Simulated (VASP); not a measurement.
Level of theory: optB86b-vdW, VASP's PBE PAW potentials (set 64) (plane waves; VASP 6.6.1).

A VASP calculation is set up with these files.

**POSCAR**
```
MgSe
1
   -0.0000000000     2.7367835738     2.7367835738
    2.7367835738    -0.0000000000     2.7367835738
    2.7367835738     2.7367835738     0.0000000000
Mg Se
1 1
Direct
  0.0000000000   0.0000000000   0.0000000000
  0.5000000000   0.5000000000   0.5000000000
```

### KPOINTS
```
Automatic mesh
0
Gamma
9 9 9
0 0 0
```

### INCAR
```
SYSTEM = MgSe
PREC = Accurate; ENCUT = 520; LREAL = F
LASPH = T
EDIFF = 1E-7; NELM = 100; ALGO = Normal
LMAXMIX = 4
ISMEAR = -5
GGA = MK; LUSE_VDW = T; AGGAC = 0.0
PARAM1 = 0.1234; PARAM2 = 1.0
ISIF = 2
LWAVE = F; LCHARG = T; LORBIT = 11
NEDOS = 601
```

POTCAR, in this order: Mg Se (PBE.64 set). Program: vasp_std.

The resulting files:

### OSZICAR
```
       N       E                     dE             d eps       ncg     rms          rms(c)
DAV:   1     0.271669373545E+02    0.27167E+02   -0.35884E+03   560   0.807E+02
DAV:   2    -0.386123935246E+01   -0.31028E+02   -0.30337E+02   696   0.101E+02
DAV:   3    -0.498087818678E+01   -0.11196E+01   -0.11196E+01   648   0.260E+01
DAV:   4    -0.498551738439E+01   -0.46392E-02   -0.46392E-02   904   0.194E+00
DAV:   5    -0.498552900888E+01   -0.11624E-04   -0.11624E-04   672   0.647E-02    0.294E+00
DAV:   6    -0.471279111954E+01    0.27274E+00   -0.61376E-01   600   0.370E+00    0.184E+00
DAV:   7    -0.467540214583E+01    0.37389E-01   -0.24011E-01   728   0.249E+00    0.936E-01
DAV:   8    -0.467657684437E+01   -0.11747E-02   -0.10471E-02   640   0.850E-01    0.234E-01
DAV:   9    -0.467653533232E+01    0.41512E-04   -0.12788E-04   800   0.876E-02    0.145E-01
DAV:  10    -0.467656235073E+01   -0.27018E-04   -0.24574E-04   696   0.901E-02    0.330E-02
DAV:  11    -0.467655398902E+01    0.83617E-05   -0.34638E-05   632   0.300E-02    0.132E-02
DAV:  12    -0.467655416001E+01   -0.17099E-06   -0.35731E-06   752   0.113E-02    0.136E-03
DAV:  13    -0.467655414041E+01    0.19607E-07   -0.27923E-08   528   0.142E-03
   1 F= -.46765541E+01 E0= -.46765541E+01  d E =0.000000E+00
```

**OUTCAR**
```
------------------------ aborting loop because EDIFF is reached ----------------------------------------
  FORCE on cell =-STRESS in cart. coord.  units (eV):
  Direction    XX          YY          ZZ          XY          YZ          ZX
  --------------------------------------------------------------------------------------
  Total        0.0013982      0.0013982      0.0013982     -0.0000000     -0.0000000     -0.0000000
  in kB        0.0546437      0.0546437      0.0546437     -0.0000000     -0.0000000     -0.0000000
  external PRESSURE =       0.0546437 kB  Pullay stress =       0.0000000 kB
  volume of cell :       41.00
      direct lattice vectors                 reciprocal lattice vectors
     0.000000000  2.736783574  2.736783574    -0.182696215  0.182696215  0.182696215
     2.736783574  0.000000000  2.736783574     0.182696215 -0.182696215  0.182696215
     2.736783574  2.736783574  0.000000000     0.182696215  0.182696215 -0.182696215
 POSITION                                       TOTAL-FORCE (eV/Angst)
 -----------------------------------------------------------------------------------
      0.00000      0.00000      0.00000         0.000000      0.000000     -0.000000
      2.73678      2.73678      2.73678        -0.000000     -0.000000      0.000000
 -----------------------------------------------------------------------------------
    total drift:                               -0.000000     -0.000000      0.000000
  FREE ENERGIE OF THE ION-ELECTRON SYSTEM (eV)
  ---------------------------------------------------
  free  energy   TOTEN  =        -4.6765541404 eV

  energy  without entropy=       -4.6765541404  energy(sigma->0) =       -4.67655414

 total charge

# of ion       s       p       d       tot
------------------------------------------
    1        0.140   0.119   0.033   0.292
    2        1.436   2.502   0.012   3.950
--------------------------------------------------
tot          1.576   2.621   0.045   4.241
```
(Selected blocks of OUTCAR.)

OUTCAR:
```
 val. band max:        3.0743273108   @ k =   0.0000   0.0000   0.0000

 cond. band min:       5.0356071959   @ k =   0.4444   0.4444   0.0000


 Fermi energy:         3.1116405695

 k-point     1 :       0.0000    0.0000    0.0000
  band No.  band energies     occupation
      1      -9.7942      2.00000
      2       3.0743      2.00000
      3       3.0743      2.00000
      4       3.0743      2.00000
      5       5.6465      0.00000
      6      10.5177      0.00000
      7      10.5177      0.00000
      8      10.5177      0.00000

 k-point     2 :       0.1111    0.0000    0.0000
  band No.  band energies     occupation
      1      -9.6915      2.00000
      2       2.0712      2.00000
      3       2.9954      2.00000
      4       2.9954      2.00000
      5       6.4714      0.00000
      6      10.2354      0.00000
      7      10.7141      0.00000
      8      10.7141      0.00000

 k-point     3 :       0.2222    0.0000    0.0000
  band No.  band energies     occupation
      1      -9.4090      2.00000
      2       0.4865      2.00000
      3       2.8130      2.00000
      4       2.8130      2.00000
      5       7.1788      0.00000
      6      10.3514      0.00000
      7      10.3514      0.00000
      8      10.5600      0.00000

 k-point     4 :       0.3333    0.0000    0.0000
  band No.  band energies     occupation
      1      -9.0366      2.00000
      2      -0.8718      2.00000
      3       2.6295      2.00000
      4       2.6295      2.00000
      5       7.1164      0.00000
      6       9.6342      0.00000
      7       9.6342      0.00000
      8      11.6035      0.00000

 k-point     5 :       0.4444    0.0000    0.0000
  band No.  band energies     occupation
      1      -8.7515      2.00000
      2      -1.6744      2.00000
      3       2.5207      2.00000
      4       2.5207      2.00000
      5       6.9630      0.00000
      6       9.2378      0.00000
      7       9.2378      0.00000
...
```

The compound is MgSe in the rock salt structure. It was relaxed first.
